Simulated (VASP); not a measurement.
Consider the following.

```yaml
crystal:
  lattice:
    - [0.00000, 3.05276, 3.05276]
    - [3.05276, 0.00000, 3.05276]
    - [3.05276, 3.05276, 0.00000]
  atoms:
    - { symbol: In, position: [0.00000, 0.00000, 0.00000] }
    - { symbol: Te, position: [0.50000, 0.50000, 0.50000] }
```

All values below come from LDA (Ceperley-Alder, Perdew-Zunger), VASP's LDA PAW potentials (set 64) (plane waves; VASP 6.6.1). Settings: 400 eV cut-off, 12×12×12 Γ-centred mesh, tetrahedra with Blöchl corrections, potentials In_d Te.

Unless said otherwise, spin-orbit coupling is left out, though it shifts the bands of the heavy elements here.

**Question.** Tabulate the total density of states (states/eV per cell) against energy (eV; zero at the valence-band maximum or, without a gap, the Fermi level).

**Answer.** 
(E (eV), DOS (states/eV)): (-9.90, 0.00); (-9.55, 0.00); (-9.20, 0.00); (-8.86, 0.00); (-8.51, 0.00); (-8.16, 0.00); (-7.82, 0.00); (-7.47, 0.00); (-7.12, 0.12); (-6.78, 0.66); (-6.54, 0.95); (-6.20, 1.40); (-5.85, 1.16); (-5.50, 1.01); (-5.16, 0.27); (-4.81, 0.60); (-4.46, 0.76); (-4.12, 0.82); (-3.77, 0.99); (-3.42, 1.34); (-3.08, 1.51); (-2.73, 1.42); (-2.38, 1.47); (-2.04, 1.45); (-1.69, 1.63); (-1.34, 0.86); (-0.99, 0.40); (-0.65, 0.51); (-0.30, 0.67); (0.05, 1.13); (0.28, 1.13); (0.62, 0.79); (0.97, 0.62); (1.32, 0.01); (1.66, 0.42); (2.01, 0.67); (2.36, 1.44); (2.71, 1.44); (3.05, 1.47); (3.40, 1.92)
Within 2 eV below the Fermi level the largest weight inside VASP's projection spheres is Te p, then In s.

The structure comes from a measured InTe entry (Fm-3m) of the Crystallography Open Database, whose conditions weren't checked. It was relaxed first. The electron count is odd and the run is not spin-polarised, which forces a metal.
